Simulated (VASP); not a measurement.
# A VASP study of HfCr (r2SCAN): structure first, properties next, part 2 of 5

Aim: relax HfCr, then compute properties on the relaxed cell. The cell is invented: it takes the structure of a Materials Project entry for HfTi (space group 187 there), with some of its atoms replaced by other elements, volume scaled by an estimate. It may not be a known or stable phase. Left out of this account: 6 further runs (self-consistent run: a volume scan without its fit).

VASP 6.6.1, plane waves and PAW; the level of theory is named at each step.

Still holding for the runs below: The cell holds one magnetic atom, so no antiferromagnetic order fits into it. The k-mesh is coarse for a metal.

So far, moment of the cell, from the last line of the log (μB): step 2 (rough relaxation of the start cell) 2.94. The relaxed cell has a = 3.103, c = 4.522 Å (conventional setting).

## Step 3: Relaxing cell and atoms (r2SCAN)

Level of this step: r2SCAN, spin-polarised from a ferromagnetic start (one magnetic atom a cell); plane waves and PAW (Hf_pv, Cr_pv); invented cell (VASP).

Properties are meant for the cell that this level of theory prefers, so cell and atoms are relaxed first (ISIF = 3) until forces and stress are small; EDIFFG sets the threshold.

The input, INCAR:

```
SYSTEM = HfCr
PREC = Accurate
ENCUT = 400
EDIFF = 1E-06
NELM = 100
ISMEAR = 0
SIGMA = 0.05
LREAL = .FALSE.
ALGO = Normal
METAGGA = R2SCAN
LASPH = .TRUE.
NBANDS = 18
ISPIN = 2
MAGMOM = 0 3
LMAXMIX = 4
LORBIT = 11
LWAVE = .FALSE.
LCHARG = .FALSE.
IBRION = 2
NSW = 60
ISIF = 3
EDIFFG = -0.01
```

The input, POSCAR:

```
HfCr
1.0
    3.1025576269      0.0000000000      0.0000000000
   -1.5512788135      2.6868946471      0.0000000000
    0.0000000000      0.0000000000      4.5222447933
Hf Cr
1 1
Direct
    0.6666666700      0.3333333300      0.5000000000
    0.3333333300      0.6666666700      0.0000000000
```

The input, KPOINTS:

```
Automatic mesh
0
Gamma
8 8 5
0 0 0
```

PAW data sets: Hf_pv and Cr_pv (PBE family, release 64).

The run is started by

```console
$ mpirun -np 1 vasp_std
```

What it wrote:

```text
[banner, memory and clock lines left out]
running    1 mpi-ranks, on    1 nodes
 distrk:  each k-point on    1 cores,    1 groups
 distr:  one band on    1 cores,    1 groups

 POSCAR found type information on POSCAR HfCr
 POSCAR found :  2 types and       2 ions
 [... a notice as in an earlier step ...]

 LDA part: xc-table for (None), standard interpolation
 POSCAR, INCAR and KPOINTS ok, starting setup
 FFT: planning ... GRIDC
 FFT: planning ... GRID_SOFT
 FFT: planning ... GRID
 WAVECAR not read
 entering main loop
       N       E                     dE             d eps       ncg     rms          rms(c)
DAV:   1     0.914902033169E+02    0.91490E+02   -0.11486E+04  2160   0.107E+03
DAV:   2    -0.607617019764E+02   -0.15225E+03   -0.14937E+03  2268   0.333E+02
DAV:   3    -0.659875513138E+02   -0.52258E+01   -0.51266E+01  2610   0.597E+01
DAV:   4    -0.660792174450E+02   -0.91666E-01   -0.91421E-01  2678   0.766E+00
DAV:   5    -0.660820553898E+02   -0.28379E-02   -0.28130E-02  3026   0.104E+00    0.680E+01
DAV:   6    -0.670322324237E+02   -0.95018E+00   -0.10494E+02  2388   0.605E+01    0.311E+01
DAV:   7    -0.638005654507E+02    0.32317E+01   -0.16496E+02  2680   0.627E+01    0.511E+01
DAV:   8    -0.586275471133E+02    0.51730E+01   -0.28669E+01  2678   0.219E+01    0.114E+01
DAV:   9    -0.588886648267E+02   -0.26112E+00   -0.10438E+00  2452   0.641E+00    0.848E+00
DAV:  10    -0.589923497201E+02   -0.10368E+00   -0.33331E-01  2866   0.320E+00    0.533E+00
DAV:  11    -0.592410914900E+02   -0.24874E+00   -0.81917E-01  2694   0.341E+00    0.331E+00
DAV:  12    -0.593013328498E+02   -0.60241E-01   -0.20034E-01  2658   0.238E+00    0.452E+00
DAV:  13    -0.593863542929E+02   -0.85021E-01   -0.32184E-01  2608   0.213E+00    0.161E+00
DAV:  14    -0.594078985782E+02   -0.21544E-01   -0.87422E-02  2652   0.125E+00    0.144E+00
DAV:  15    -0.594055684533E+02    0.23301E-02   -0.40424E-02  2334   0.104E+00    0.221E+00
DAV:  16    -0.594049314111E+02    0.63704E-03   -0.12319E-01  2562   0.152E+00    0.541E-01
DAV:  17    -0.594103278309E+02   -0.53964E-02   -0.15870E-02  2402   0.604E-01    0.381E-01
DAV:  18    -0.594105791893E+02   -0.25136E-03   -0.75432E-04  2584   0.138E-01    0.288E-01
DAV:  19    -0.594103819339E+02    0.19726E-03   -0.50282E-04  2524   0.110E-01    0.141E-01
DAV:  20    -0.594104338503E+02   -0.51916E-04   -0.69813E-04  2556   0.111E-01    0.785E-02
DAV:  21    -0.594104514538E+02   -0.17604E-04   -0.25076E-04  2550   0.644E-02    0.460E-02
DAV:  22    -0.594104774093E+02   -0.25955E-04   -0.15360E-05  2364   0.246E-02    0.295E-02
DAV:  23    -0.594104730127E+02    0.43965E-05   -0.10005E-05  2466   0.125E-02    0.211E-02
DAV:  24    -0.594104645588E+02    0.84540E-05   -0.13093E-05  2456   0.138E-02    0.760E-03
DAV:  25    -0.594104630688E+02    0.14900E-05   -0.14388E-06  1576   0.630E-03    0.240E-03
DAV:  26    -0.594104624124E+02    0.65638E-06   -0.36462E-07  1188   0.307E-03
   1 F= -.59410462E+02 E0= -.59409231E+02  d E =-.594105E+02  mag=     2.8283
 curvature:   0.00 expect dE= 0.000E+00 dE for cont linesearch  0.000E+00
 trial: gam= 0.00000 g(F)=  0.302E-43 g(S)=  0.302E-02 ort = 0.000E+00 (trialstep = 0.100E+01)
 search vector abs. value=  0.302E-02
 bond charge predicted
       N       E                     dE             d eps       ncg     rms          rms(c)
DAV:   1    -0.594352987037E+02   -0.24836E-01   -0.64875E-01  2176   0.735E+00    0.259E+00
DAV:   2    -0.594443096276E+02   -0.90109E-02   -0.45115E-01  2538   0.460E+00    0.345E+00
DAV:   3    -0.594114159072E+02    0.32894E-01   -0.23654E-01  2662   0.276E+00    0.603E-01
DAV:   4    -0.594119272150E+02   -0.51131E-03   -0.11983E-02  2294   0.675E-01    0.565E-01
DAV:   5    -0.594122303721E+02   -0.30316E-03   -0.11435E-03  2858   0.188E-01    0.294E-01
DAV:   6    -0.594122141115E+02    0.16261E-04   -0.11713E-03  2550   0.212E-01    0.129E-01
DAV:   7    -0.594122406210E+02   -0.26510E-04   -0.31063E-04  2348   0.103E-01    0.673E-02
DAV:   8    -0.594122214826E+02    0.19138E-04   -0.42460E-05  2572   0.361E-02    0.338E-02
DAV:   9    -0.594122299703E+02   -0.84877E-05   -0.12040E-05  2360   0.158E-02    0.220E-02
DAV:  10    -0.594122157907E+02    0.14180E-04   -0.45937E-06  2234   0.117E-02    0.167E-02
DAV:  11    -0.594122145478E+02    0.12429E-05   -0.18625E-06  1264   0.807E-03    0.511E-03
DAV:  12    -0.594122156145E+02   -0.10667E-05   -0.27376E-07  1170   0.255E-03    0.298E-03
DAV:  13    -0.594122148265E+02    0.78799E-06   -0.34847E-08  1160   0.108E-03
   2 F= -.59412215E+02 E0= -.59411109E+02  d E =-.175241E-02  mag=     2.8117
[...]
3 F= -.59412270E+02 E0= -.59411196E+02  d E =-.180797E-02  mag=     2.8091
[...]
4 F= -.59412280E+02 E0= -.59411197E+02  d E =-.181745E-02  mag=     2.8098
[...]
5 F= -.59412470E+02 E0= -.59411400E+02  d E =-.189804E-03  mag=     2.8122
 trial-energy change:   -0.000190  1 .order   -0.000145   -0.000475    0.000186
 step:   0.8295(harm=  0.7574)  dis= 0.00000  next Energy=   -59.412489 (dE=-0.209E-03)
 bond charge predicted
       N       E                     dE             d eps       ncg     rms          rms(c)
DAV:   1    -0.594128933444E+02   -0.42412E-03   -0.74553E-03  2190   0.853E-01    0.358E-01
DAV:   2    -0.594134988796E+02   -0.60554E-03   -0.11870E-02  2548   0.730E-01    0.554E-01
DAV:   3    -0.594124615371E+02    0.10373E-02   -0.48361E-03  2640   0.415E-01    0.564E-02
DAV:   4    -0.594124758964E+02   -0.14359E-04   -0.69800E-05  2330   0.542E-02    0.328E-02
DAV:   5    -0.594124720053E+02    0.38911E-05   -0.14495E-05  2760   0.201E-02    0.183E-02
DAV:   6    -0.594124738189E+02   -0.18136E-05   -0.22202E-06  1616   0.104E-02    0.966E-03
DAV:   7    -0.594124808743E+02   -0.70554E-05   -0.67606E-07  1360   0.522E-03    0.535E-03
DAV:   8    -0.594124852058E+02   -0.43315E-05   -0.18657E-07  1174   0.312E-03    0.332E-03
DAV:   9    -0.594124860831E+02   -0.87727E-06   -0.50515E-08  1166   0.140E-03
   6 F= -.59412486E+02 E0= -.59411414E+02  d E =-.206223E-03  mag=     2.8118
 curvature:  -0.41 expect dE=-0.220E-05 dE for cont linesearch -0.422E-06
 trial: gam= 0.00000 g(F)=  0.352E-44 g(S)=  0.539E-05 ort =-0.231E-04 (trialstep = 0.101E+01)
 search vector abs. value=  0.539E-05
 reached required accuracy - stopping structural energy minimisation
```

The job ended after 17 min (1 MPI rank of AMD EPYC 7R43, shared host; peak memory 0.13 GiB).

From OUTCAR (step 3):

```text
  LATTYP: Found a hexagonal cell.
 ALAT       =     3.1025576269
 C/A-ratio  =     1.4575860748

The static configuration has the point symmetry D_3h.

 Found     30 irreducible k-points:

   k-points           NKPTS =     30   k-points in BZ     NKDIM =     30   number of bands    NBANDS=     18

   dimension x,y,z NGX =    20 NGY =   20 NGZ =   30
   dimension x,y,z NGXF=    40 NGYF=   40 NGZF=   60

   ENCUT  =  400.0 eV  29.40 Ry    5.42 a.u.   5.06  5.06  7.37*2*pi/ulx,y,z

   NELECT =      22.0000    total number of electrons

 E-fermi :   5.8996

 spin component 1
 k-point     1 :       0.0000    0.0000    0.0000
  band No.  band energies     occupation
    ...
      8       2.3126      1.00000
      9       4.5426      1.00000
     10       4.5427      1.00000
     11       4.7303      1.00000
     12       4.7303      1.00000
     13       6.5045      0.00000
     14       7.2501      0.00000
     15       7.5592      0.00000
     16       8.0852      0.00000
     17       8.0852      0.00000
    ...

 k-point     2 :       0.1250    0.0000    0.0000
  band No.  band energies     occupation
    ...
      8       2.5825      1.00000
      9       4.3587      1.00000
     10       4.4872      1.00000
     11       4.6396      1.00000
     12       4.7111      1.00000
     13       6.6257      0.00000
     14       6.8199      0.00000
     15       7.5560      0.00000
     16       7.7779      0.00000
     17       8.5554      0.00000
    ...

 k-point     3 :       0.2500    0.0000    0.0000
  band No.  band energies     occupation
    ...
      8       3.0227      1.00000
      9       3.8632      1.00000
     10       4.0467      1.00000
     11       4.4276      1.00000
     12       5.1448      1.00000
     13       6.2799      0.00000
     14       6.6085      0.00000
     15       7.5535      0.00000
     16       7.8796      0.00000
     17       9.8922      0.00000
    ...

 k-point     4 :       0.3750    0.0000    0.0000
  band No.  band energies     occupation
    ...
      8       2.9421      1.00000
      9       3.2541      1.00000
     10       4.0857      1.00000
     11       4.2248      1.00000
     12       5.6284      1.00000
     13       6.0067      0.00123
     14       6.5792      0.00000
     15       7.5396      0.00000
     16       8.5200      0.00000
     17      10.8218      0.00000
    ...

  Total       -0.0066287     -0.0066287     -0.0116467      0.0000000      0.0000000      0.0000000
  in kB       -0.2831811     -0.2831813     -0.4975530      0.0000000      0.0000000      0.0000000
  external PRESSURE =      -0.3546385 kB  Pullay stress =       0.0000000 kB

  energy-cutoff  :      400.00
  volume of cell :       37.50
      direct lattice vectors                 reciprocal lattice vectors
     3.112232484 -0.000000000  0.000000000     0.321312757  0.185509943  0.000000000
    -1.556116242  2.695273327  0.000000000     0.000000000  0.371019885  0.000000000
    -0.000000000 -0.000000000  4.470931075    -0.000000000 -0.000000000  0.223667058

 POSITION                                       TOTAL-FORCE (eV/Angst)
 -----------------------------------------------------------------------------------
      1.55612      0.89842      2.23547         0.000000     -0.000000     -0.000000
     -0.00000      1.79685      0.00000        -0.000000      0.000000      0.000000
 -----------------------------------------------------------------------------------
    total drift:                                0.000024     -0.000007     -0.000000

  FREE ENERGIE OF THE ION-ELECTRON SYSTEM (eV)
  ---------------------------------------------------
  free  energy   TOTEN  =       -59.4124860831 eV

  energy  without entropy=      -59.4103428091  energy(sigma->0) =      -59.41141445

 total charge
# of ion       s       p       d       tot
------------------------------------------
    1        0.421   6.448   1.576   8.445
    2        0.544   6.222   4.058  10.825
--------------------------------------------------
tot          0.965  12.670   5.635  19.270

 magnetization (x)
# of ion       s       p       d       tot
------------------------------------------
    1       -0.020  -0.064  -0.307  -0.390
    2        0.050   0.036   3.080   3.166
--------------------------------------------------
tot          0.030  -0.028   2.773   2.776

[... 2 parts as in an earlier step ...]

[... 11 further parts left out ...]
```

Step by step:

```
step  energy less that of the first step (eV)  largest force (eV/Å)  pressure (GPa)  volume (Å³)
   1                                   0.0000                0.0000           -0.39        37.70
   2                                  -0.0018                0.0000            0.14        37.44
   3                                  -0.0018                0.0000            0.35        37.35
   4                                  -0.0018                0.0000            0.30        37.38
   5                                  -0.0020                0.0000           -0.15        37.54
   6                                  -0.0020                0.0000           -0.04        37.50
```

```
conventional cell, symmetrised  before  after  change
                         a (Å)   3.103  3.112  +0.3 %
                         b (Å)   3.103  3.112  +0.3 %
                         c (Å)   4.522  4.471  -1.1 %
              volume (Å³/atom)   18.85  18.75  -0.5 %
```

The relaxed structure:

```
Hf Cr
1.0
     3.11223    0.00000    0.00000
    -1.55612    2.69527    0.00000
     0.00000    0.00000    4.47093
Hf Cr
1 1
Direct
  0.66667 0.33333 0.50000
  0.33333 0.66667 0.00000
```

This step gave:

```yaml
irreducible_k_points: 30
free_energy_toten: -59.4125 eV
energy_at_zero_smearing: -59.4114 eV
fermi_energy: 5.900 eV
pressure: -0.03546 GPa
moment_of_the_cell_from_the_last_line_of_the_log: 2.812 μB
scf_cycles_over_all_ionic_steps: 75
```

Spin moment in the PAW sphere by atom:

```
atom  spin moment in the PAW sphere (μB)
 Hf1                               -0.39
 Cr2                                3.17
```

It ends with forces that vanish by symmetry and a pressure of -0.04 GPa.

(Continued in part 3 of 5.)

[Lines on the potential files, build, host, timing and source positions are cut from VASP's logs without a mark.]

[Logs are printed without paths, hosts, clocks, repeated set-up lines and the standing remarks that a program may print on its own settings, such as how far it seeks lower states.]

[Hosts, paths, dates, database ids (printed as entryN), source tags and the programs' standing remarks are cut or masked in the printed files.]

[A measured line is paired with the nearest computed mode of its activity, which favours agreement.]

[In band tables of VASP the shares of atoms and orbitals are scaled to a sum of 1 inside the atoms' spheres.]
